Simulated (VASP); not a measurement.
# NaAuF2 (CuAu-ordered zincblende type (invented)) (P-4m2) in VASP: single point with LDA

Aim: the single point of NaAuF2 (CuAu-ordered zincblende type (invented)) with LDA.

Program: VASP 6.6.1. These are calculated values, not measurements. Logs are shortened: lines on timing, memory, paths and dates and some standing lists are left out, and cuts for length are marked.

### Step 1. The cell of the first run

Symmetry: P-4m2, No. 115, tetragonal system. Conventional cell: a = 3.745 Å, b = 3.745 Å, c = 5.297 Å, α = 90.00°, β = 90.00°, γ = 90.00°. Na (site symmetry -4m2) has 4 F at 2.29 Å within 3.0 Å. Au (site symmetry -4m2) has 4 F at 2.29 Å within 3.0 Å. Within 3.0 Å of F (site symmetry 2mm) lie 2 Na at 2.29 Å and 2 Au at 2.29 Å.

### Step 2. Single point, LDA

INCAR

```
SYSTEM = NaAuF2
PREC = Accurate ; ENCUT = 520
EDIFF = 1E-6 ; ISMEAR = 0
SIGMA = 0.1 ; LREAL = .FALSE.
LASPH = .TRUE. ; NELM = 80
ALGO = Normal ; ISIF = 2
LWAVE = .FALSE. ; LCHARG = .TRUE.
GGA = CA ; LELF = .TRUE.
LVHAR = .TRUE. ; NBANDS = 24
```

KPOINTS

```
regular mesh
0
G
  6 6 4
  0 0 0
```

POSCAR

```
NaAuF2
1.0
    3.7454300000      0.0000000000      0.0000000000
    0.0000000000      3.7454300000      0.0000000000
    0.0000000000      0.0000000000      5.2968400000
Na Au F
1 1 2
Direct
    0.0000000000      0.0000000000      0.0000000000
    0.5000000000      0.5000000000      0.5000000000
    0.0000000000      0.5000000000      0.2500000000
    0.5000000000      0.0000000000      0.7500000000
```

Potentials or basis: VASP PAW LDA potentials, release 64 (Na_pv, Au, F).

Run with:

```console
$ cat potpaw_LDA.64/Na_pv/POTCAR potpaw_LDA.64/Au/POTCAR potpaw_LDA.64/F/POTCAR > POTCAR
$ mpirun -np 1 vasp_std > vasp.out
```

OUTCAR:

```text
SYSTEM = NaAuF2
   PREC = Accurate
   ENCUT = 520
   EDIFF = 1E-6
   ISMEAR = 0
   LREAL = .FALSE.
   LASPH = .TRUE.
   NELM = 80
   ISIF = 2
   GGA = CA

 ion  position               nearest neighbor table
   1  0.000  0.000  0.000-   3 2.29   4 2.29   3 2.29   4 2.29
   2  0.500  0.500  0.500-   3 2.29   4 2.29   4 2.29   3 2.29
   3  0.000  0.500  0.250-   1 2.29   2 2.29   1 2.29   2 2.29
   4  0.500  0.000  0.750-   1 2.29   2 2.29   2 2.29   1 2.29

  LATTYP: Found a simple tetragonal cell.
 ALAT       =     3.7454300000
 C/A-ratio  =     1.4142141223

  Lattice vectors:

 A1 = (   3.7454300000,   0.0000000000,   0.0000000000)
 A2 = (   0.0000000000,   3.7454300000,   0.0000000000)
 A3 = (   0.0000000000,   0.0000000000,   5.2968400000)

Analysis of symmetry for initial positions (statically):
=====================================================================
 Subroutine PRICEL returns:
 Original cell was already a primitive cell.

 Routine SETGRP: Setting up the symmetry group for a
 simple tetragonal supercell.

 Subroutine GETGRP returns: Found  8 space group operations
 (whereof  8 operations were pure point group operations)
 out of a pool of 16 trial point group operations.

The static configuration has the point symmetry D_2d.

Analysis of symmetry for dynamics (positions and initial velocities):
=====================================================================
 Subroutine PRICEL returns:
 Original cell was already a primitive cell.

 Routine SETGRP: Setting up the symmetry group for a
 simple tetragonal supercell.

 Subroutine GETGRP returns: Found  8 space group operations
 (whereof  8 operations were pure point group operations)
 out of a pool of 16 trial point group operations.

The dynamic configuration has the point symmetry D_2d.

 Subroutine INISYM returns: Found  8 space group operations
 (whereof  8 operations are pure point group operations),
 and found     1 'primitive' translations

----------------------------------------------------------------------------------------

                                     Primitive cell

  volume of cell :      74.3054

  direct lattice vectors                    reciprocal lattice vectors
     3.745430000  0.000000000  0.000000000     0.266992041  0.000000000  0.000000000
     0.000000000  3.745430000  0.000000000     0.000000000  0.266992041  0.000000000
     0.000000000  0.000000000  5.296840000     0.000000000  0.000000000  0.188791808

  length of vectors
     3.745430000  3.745430000  5.296840000     0.266992041  0.266992041  0.188791808

  position of ions in fractional coordinates (direct lattice)
     0.000000000  0.000000000  0.000000000
     0.500000000  0.500000000  0.500000000
     0.000000000  0.500000000  0.250000000
     0.500000000  0.000000000  0.750000000

  ion indices of the primitive-cell ions
   primitive index   ion index
                 1           1
                 2           2
                 3           3
                 4           4

----------------------------------------------------------------------------------------

 KPOINTS: regular mesh

Automatic generation of k-mesh.
 Grid dimensions read from file:
 generate k-points for:    6    6    4

 Generating k-lattice:

  Cartesian coordinates                     Fractional coordinates (reciprocal lattice)
     0.044498673  0.000000000  0.000000000     0.166666667  0.000000000  0.000000000
     0.000000000  0.044498673  0.000000000     0.000000000  0.166666667  0.000000000
     0.000000000  0.000000000  0.047197952     0.000000000  0.000000000  0.250000000

  Length of vectors
     0.044498673  0.044498673  0.047197952

  Shift w.r.t. Gamma in fractional coordinates (k-lattice)
     0.000000000  0.000000000  0.000000000

 Subroutine IBZKPT returns following result:
 ===========================================

 Found     30 irreducible k-points:

 Following reciprocal coordinates:
            Coordinates               Weight
  0.000000  0.000000  0.000000      1.000000
  0.166667  0.000000  0.000000      4.000000
  0.333333  0.000000  0.000000      4.000000
  0.500000  0.000000  0.000000      2.000000
  0.166667  0.166667  0.000000      4.000000
  0.333333  0.166667  0.000000      8.000000
[... 16 lines left out ...]
  0.333333  0.000000  0.500000      4.000000
  0.500000  0.000000  0.500000      2.000000
 [... further k-points ...]
   k-points           NKPTS =     30   k-points in BZ     NKDIM =     30   number of bands    NBANDS=     24
   number of dos      NEDOS =    301   number of ions     NIONS =      4
   total plane-waves  NPLWV =  31360
   dimension x,y,z NGX =    28 NGY =   28 NGZ =   40
   dimension x,y,z NGXF=    56 NGYF=   56 NGZF=   80
   ions per type =               1   1   2
   NGX,Y,Z   is equivalent  to a cutoff of  12.43, 12.43, 12.55 a.u.
   NGXF,Y,Z  is equivalent  to a cutoff of  24.86, 24.86, 25.11 a.u.
 SYSTEM =  NaAuF2
   PREC   = accura    normal or accurate (medium, high low for compatibility)
   ISTART =      0    job   : 0-new  1-cont  2-samecut
   ICHARG =      2    charge: 1-file 2-atom 10-const
   ISPIN  =      1    spin polarized calculation?
   LNONCOLLINEAR =      F non collinear calculations
   LSORBIT =      F    spin-orbit coupling
   LASPH  =      T    aspherical Exc in radial PAW
   ENCUT  =  520.0 eV  38.22 Ry    6.18 a.u.   6.96  6.96  9.85*2*pi/ulx,y,z
   NELM   =     80;   NELMIN=  2; NELMDL= -5     # of ELM steps
   EDIFF  = 0.1E-05   stopping-criterion for ELM
   LREAL  =      F    real-space projection
   EDIFFG = 0.1E-04   stopping-criterion for IOM
   NSW    =      0    number of steps for IOM
   IBRION =     -1    ionic relax: 0-MD 1-quasi-New 2-CG
   NFREE  =      0    steps in history (QN), initial steepest desc. (CG)
   ISIF   =      2    stress and relaxation
   ISYM   =      2    0-nonsym 1-usesym 2-fastsym
   POTIM  = 0.5000    time-step for ionic-motion
   TEBEG  =    0.0;   TEEND  =   0.0 temperature during run
   PSTRESS=    0.0 pullay stress
   NELECT =      32.0000    total number of electrons
   NUPDOWN=      -1.0000    fix difference up-down
   EMIN   =  10.00;   EMAX   =-10.00  energy-range for DOS
   EFERMI =   0.00;   METHOD = LEGACY
   ISMEAR =     0;   SIGMA  =   0.10  broadening in eV -4-tet -1-fermi 0-gaus
   EFERMI_NEDOS =   21; number of points for ismear=-14 and -15
   IALGO  =     38    algorithm
   IMIX   =      4    mixing-type and parameters
     AMIX     =   0.40;   BMIX     =  1.00
     AMIX_MAG =   1.60;   BMIX_MAG =  1.00
  volume/ion in A,a.u.               =      18.58       125.36
  Fermi-wavevector in a.u.,A,eV,Ry     =   1.236284  2.336237 20.795103  1.528397
  Thomas-Fermi vector in A             =   2.370898
   LORBIT       =      0    0 simple, 1 ext, 2 COOP (PROOUT), +10 PAW based schemes
   GGA     = CA    functional components
   LHFCALC =     F    Hartree Fock is set to
   AEXX    =    0.0000 exact exchange contribution
   IVDW    =     0    specifies the selected vdW correction
   LEPSILON=     F    determine dielectric tensor
   LRPA    =     F    only Hartree local field effects (RPA)
 non-spin polarized calculation
 Gauss-broadening in eV      SIGMA  =   0.10
  energy-cutoff  :      520.00
  volume of cell :       74.31
 maximum number of plane-waves:      2026
 NGX is ok and might be reduce to    28
   NGX = 13   NGY = 13   NGZ = 19

 number of electron      31.9999961 magnetization

 Free energy of the ion-electron system (eV)
  ---------------------------------------------------
  ext. energy  EPLUGINS =         0.00000000
  ---------------------------------------------------
  free energy    TOTEN  =       -15.38183089 eV

  energy without entropy =      -15.37660419  energy(sigma->0) =      -15.37921754

 E-fermi :   0.4314     XC(G=0):  -9.0809

 val. band max:        0.3596774409   @ k =   0.0000   0.0000   0.5000
 cond. band min:       0.4796376877   @ k =   0.0000   0.0000   0.2500
 fundamental gap:      0.1199602468
 Fermi energy:         0.4314407743

 k-point     1 :       0.0000    0.0000    0.0000
  band No.  band energies     occupation
      1     -22.0822      2.00000
      2     -21.7981      2.00000
      3     -21.7981      2.00000
      4     -21.6298      2.00000
      5     -21.2258      2.00000
      6      -4.6769      2.00000
[... 16 lines left out ...]
     23      13.8066      0.00000
     24      14.2114      0.00000

 k-point     2 :       0.1667    0.0000    0.0000
  band No.  band energies     occupation
      1     -22.0831      2.00000
      2     -21.8810      2.00000
      3     -21.7977      2.00000
      4     -21.5352      2.00000
      5     -21.2273      2.00000
      6      -4.5978      2.00000
[... 16 lines left out ...]
     23      12.6527      0.00000
     24      13.2863      0.00000

 k-point     3 :       0.3333    0.0000    0.0000
  band No.  band energies     occupation
      1     -22.0962      2.00000
      2     -21.9597      2.00000
      3     -21.7967      2.00000
      4     -21.4140      2.00000
      5     -21.2374      2.00000
      6      -4.6919      2.00000
[... 16 lines left out ...]
     23      12.0767      0.00000
     24      14.1807      0.00000

 k-point     4 :       0.5000    0.0000    0.0000
  band No.  band energies     occupation
      1     -22.1110      2.00000
      2     -21.9789      2.00000
      3     -21.7962      2.00000
      4     -21.3557      2.00000
      5     -21.2527      2.00000
      6      -4.7215      2.00000
[... 16 lines left out ...]
     23      12.4234      0.00000
     24      14.1030      0.00000

 k-point     5 :       0.1667    0.1667    0.0000
  band No.  band energies     occupation
      1     -22.0826      2.00000
      2     -21.9302      2.00000
      3     -21.8011      2.00000
      4     -21.4730      2.00000
      5     -21.2273      2.00000
      6      -4.6829      2.00000
[... 451 lines left out ...]
 k-point    22 :       0.1667    0.0000    0.5000
  band No.  band energies     occupation
      1     -22.1050      2.00000
      2     -21.8699      2.00000
      3     -21.7976      2.00000
      4     -21.4925      2.00000
      5     -21.2585      2.00000
      6      -4.6902      2.00000
[... 16 lines left out ...]
     23      12.3320      0.00000
     24      13.4260      0.00000

 k-point    23 :       0.3333    0.0000    0.5000
  band No.  band energies     occupation
      1     -22.1033      2.00000
      2     -21.9546      2.00000
      3     -21.7967      2.00000
      4     -21.3946      2.00000
      5     -21.2547      2.00000
      6      -4.7904      2.00000
[... 16 lines left out ...]
     23      12.8847      0.00000
     24      13.6874      0.00000

 k-point    24 :       0.5000    0.0000    0.5000
  band No.  band energies     occupation
      1     -22.1082      2.00000
      2     -21.9810      2.00000
      3     -21.7962      2.00000
      4     -21.3536      2.00000
      5     -21.2553      2.00000
      6      -4.8133      2.00000
[... 16 lines left out ...]
     23      13.2673      0.00000
     24      13.9642      0.00000

 [... further k-points ...]
[... 5 lines left out ...]
  --------------------------------------------------------------------------------------
  -------------------------------------------------------------------------------------
  Total       -1.3609559     -1.3609559     -1.6399592      0.0000000      0.0000000      0.0000000
  in kB      -29.3450191    -29.3450191    -35.3609083      0.0000000      0.0000000      0.0000000
  external PRESSURE =     -31.3503155 kB  Pullay stress =       0.0000000 kB

 VOLUME and BASIS-vectors are now :
 -----------------------------------------------------------------------------
  energy-cutoff  :      520.00
  volume of cell :       74.31
      direct lattice vectors                 reciprocal lattice vectors
     3.745430000  0.000000000  0.000000000     0.266992041  0.000000000  0.000000000
     0.000000000  3.745430000  0.000000000     0.000000000  0.266992041  0.000000000
     0.000000000  0.000000000  5.296840000     0.000000000  0.000000000  0.188791808

 POSITION                                       TOTAL-FORCE (eV/Angst)
 -----------------------------------------------------------------------------------
      0.00000      0.00000      0.00000         0.000000      0.000000      0.000000
      1.87271      1.87271      2.64842         0.000000     -0.000000      0.000000
      0.00000      1.87271      1.32421         0.000000      0.000000     -0.468650
      1.87271      0.00000      3.97263         0.000000      0.000000      0.468650
 -----------------------------------------------------------------------------------
    total drift:                                0.000000      0.000000      0.000000

  FREE ENERGIE OF THE ION-ELECTRON SYSTEM (eV)
  ---------------------------------------------------
  free  energy   TOTEN  =       -15.3818308893 eV

  energy  without entropy=      -15.3766041882  energy(sigma->0) =      -15.37921754
```

It took 16 s on 1 thread of Intel Xeon 6975P-C (Granite Rapids), shared host; peak memory 0.18 GiB.

Results:

```yaml
Free_energy: -15.3818 eV
Pressure: -3.1 GPa
Largest_force: 0.469 eV/Å
Band_gap_on_the_k_mesh: zero (bands 16 and 17 overlap by 0.02 eV)
```

Forces on the atoms (eV/Å):
```
Na   0.000  0.000  0.000
Au   0.000  0.000  0.000
F    0.000  0.000 -0.469
F    0.000  0.000  0.469
```

Levels at points of the mesh, in eV from the Fermi level:
```csv
k point,band 12,band 13,band 14,band 15,band 16,band 17,band 18,band 19,band 20,band 21
"(0.00, 0.00, 0.00)",-1.40,-1.29,-0.67,-0.43,-0.09,-0.09,5.47,7.05,10.12,10.98
"(0.50, 0.00, 0.00)",-1.37,-1.17,-0.97,-0.69,-0.26,2.34,4.28,7.65,8.56,8.93
"(0.50, 0.50, 0.00)",-1.24,-1.24,-1.18,-1.07,-0.56,4.31,5.50,5.50,8.68,9.19
"(0.00, 0.00, 0.50)",-1.40,-1.29,-0.63,-0.07,-0.07,0.67,2.97,10.10,11.07,11.07
"(0.50, 0.00, 0.50)",-1.34,-1.18,-1.00,-0.55,-0.21,2.50,5.04,5.34,6.86,11.81
"(0.50, 0.50, 0.50)",-1.33,-1.33,-1.17,-1.03,-0.65,4.33,6.37,6.37,7.46,9.23
```

Caveat: spin-orbit coupling is left out, which moves the levels of the heavy elements.
